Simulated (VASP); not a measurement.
Calculation: PBEsol GGA, VASP's PBE PAW potentials (set 64) (plane waves; VASP).

VASP ran on this input.

**POSCAR**
```
FeS2
1.0
  3.3451309518   0.0000000000   0.0000000000
  0.0000000000   4.3711989501   0.0000000000
  0.0000000000   0.0000000000   5.3357506984
Fe S
2 4
Direct
  0.0000000000   0.0000000000   0.0000000000
  0.5000000000   0.5000000000   0.5000000000
  0.0000000000   0.2063407785   0.3747410361
  0.5000000000   0.7063407785   0.1252589639
  0.5000000000   0.2936592215   0.8747410361
  0.0000000000   0.7936592215   0.6252589639
```

### KPOINTS
```
Automatic mesh
0
Gamma
7 6 5
0 0 0
```

### INCAR
```
SYSTEM  =  FeS2
GGA  =  PS   ! PBEsol
ALGO  =  Normal
LREAL  =  .False.   ! projection in real space or not
LORBIT  =  11   ! lm-projected
ISMEAR  =  -5   ! tetrahedra, Bloechl
EDIFF  =  1E-7
PREC  =  Accurate
ISIF  =  2   ! forces and stress, cell fixed
LMAXMIX  =  4
LWAVE  =  .False.
LCHARG  =  .True.
NELM  =  100   ! most electronic steps
ENCUT  =  400
LEFG  =  .True.
LASPH  =  .True.   ! aspherical one-centre terms
NEDOS  =  601   ! DOS grid
```

POTCAR, in this order: Fe S (PBE.64 set). Program: vasp_std.

The resulting files:

File OUTCAR:
```
 ion  position               nearest neighbor table
   1  0.000  0.000  0.000-   3 2.19   6 2.19   5 2.21   4 2.21   4 2.21   5 2.21
   2  0.500  0.500  0.500-   4 2.19   5 2.19   3 2.21   6 2.21   3 2.21   6 2.21
   3  0.000  0.206  0.375-   1 2.19   2 2.21   2 2.21   6 2.25
   4  0.500  0.706  0.125-   2 2.19   1 2.21   1 2.21   5 2.25
   5  0.500  0.294  0.875-   2 2.19   1 2.21   1 2.21   4 2.25
   6  0.000  0.794  0.625-   1 2.19   2 2.21   2 2.21   3 2.25
  LATTYP: Found a simple orthorhombic cell.
 ALAT       =     3.3451309518
 B/A-ratio  =     1.3067347775
 C/A-ratio  =     1.5950797668
 Subroutine PRICEL returns:
 Original cell was already a primitive cell.
 Subroutine GETGRP returns: Found  8 space group operations
The static configuration has the point symmetry C_2h.
 The point group associated with its full space group is D_2h.
The dynamic configuration has the point symmetry C_2h.
 Subroutine INISYM returns: Found  8 space group operations
 Subroutine IBZKPT returns following result:
 Found     48 irreducible k-points:

 Following reciprocal coordinates:
            Coordinates               Weight
  0.000000  0.000000  0.000000      1.000000
  0.142857  0.000000  0.000000      2.000000
...
```

### OSZICAR
```
       N       E                     dE             d eps       ncg     rms          rms(c)
DAV:   1     0.306926415296E+03    0.30693E+03   -0.15546E+04  2304   0.143E+03
DAV:   2     0.287475656664E-01   -0.30690E+03   -0.30172E+03  2304   0.366E+02
DAV:   3    -0.414714971171E+02   -0.41500E+02   -0.40898E+02  3552   0.134E+02
DAV:   4    -0.430462365540E+02   -0.15747E+01   -0.15667E+01  3216   0.285E+01
DAV:   5    -0.430907436761E+02   -0.44507E-01   -0.44415E-01  3360   0.455E+00    0.294E+01
DAV:   6    -0.512881705968E+02   -0.81974E+01   -0.12613E+02  3536   0.143E+02    0.331E+01
DAV:   7    -0.393141005669E+02    0.11974E+02   -0.69534E+01  3536   0.147E+02    0.101E+01
DAV:   8    -0.397764389774E+02   -0.46234E+00   -0.73157E+00  2512   0.154E+01    0.559E+00
DAV:   9    -0.395747569796E+02    0.20168E+00   -0.84332E-01  3528   0.122E+01    0.186E+00
DAV:  10    -0.395660452033E+02    0.87118E-02   -0.13253E-01  3768   0.264E+00    0.531E-01
DAV:  11    -0.395649410506E+02    0.11042E-02   -0.60198E-03  2920   0.691E-01    0.244E-01
DAV:  12    -0.395645699878E+02    0.37106E-03   -0.11086E-03  3704   0.248E-01    0.117E-01
DAV:  13    -0.395645023825E+02    0.67605E-04   -0.25129E-04  3616   0.132E-01    0.325E-02
DAV:  14    -0.395645013936E+02    0.98899E-06   -0.14132E-05  3400   0.274E-02    0.127E-02
DAV:  15    -0.395645019139E+02   -0.52039E-06   -0.12658E-06  3056   0.109E-02    0.453E-03
DAV:  16    -0.395645018605E+02    0.53446E-07   -0.13637E-07  2048   0.292E-03
   1 F= -.39564502E+02 E0= -.39564502E+02  d E =0.000000E+00
```

### OUTCAR
```
------------------------ aborting loop because EDIFF is reached ----------------------------------------
  FORCE on cell =-STRESS in cart. coord.  units (eV):
  Direction    XX          YY          ZZ          XY          YZ          ZX
  --------------------------------------------------------------------------------------
  Total        0.0271349     -0.0242583      0.0744300      0.0000000     -0.0000000      0.0000000
  in kB        0.5572240     -0.4981508      1.5284441      0.0000000     -0.0000000      0.0000000
  external PRESSURE =       0.5291724 kB  Pullay stress =       0.0000000 kB
  volume of cell :       78.02
      direct lattice vectors                 reciprocal lattice vectors
     3.345130952  0.000000000  0.000000000     0.298941959  0.000000000  0.000000000
     0.000000000  4.371198950  0.000000000     0.000000000  0.228770187  0.000000000
     0.000000000  0.000000000  5.335750698     0.000000000  0.000000000  0.187415053
  FREE ENERGIE OF THE ION-ELECTRON SYSTEM (eV)
  ---------------------------------------------------
  free  energy   TOTEN  =       -39.5645018605 eV

  energy  without entropy=      -39.5645018605  energy(sigma->0) =      -39.56450186

 total charge

# of ion       s       p       d       tot
------------------------------------------
    1        0.468   0.723   6.577   7.768
    2        0.468   0.723   6.577   7.768
    3        1.340   2.288   0.000   3.628
    4        1.340   2.288   0.000   3.628
    5        1.340   2.288   0.000   3.628
    6        1.340   2.288   0.000   3.628
--------------------------------------------------
tot          6.297  10.598  13.154  30.049

 Electric field gradients after diagonalization (V/A^2)
 (convention: |V_zz| > |V_xx| > |V_yy|)
----------------------------------------------------------------------
 ion       V_xx      V_yy      V_zz     asymmetry (V_yy - V_xx)/ V_zz
----------------------------------------------------------------------
   1      32.306     5.313   -37.619       0.718
   2      32.306     5.313   -37.619       0.718
   3     -82.328   -48.964   131.293       0.254
   4     -82.328   -48.964   131.293       0.254
   5     -82.328   -48.964   131.293       0.254
   6     -82.328   -48.964   131.293       0.254
```
(Selected blocks of OUTCAR.)

The compound is FeS2 in the marcasite structure. It was relaxed first. The run is not spin-polarised, so no magnetic state was tried.
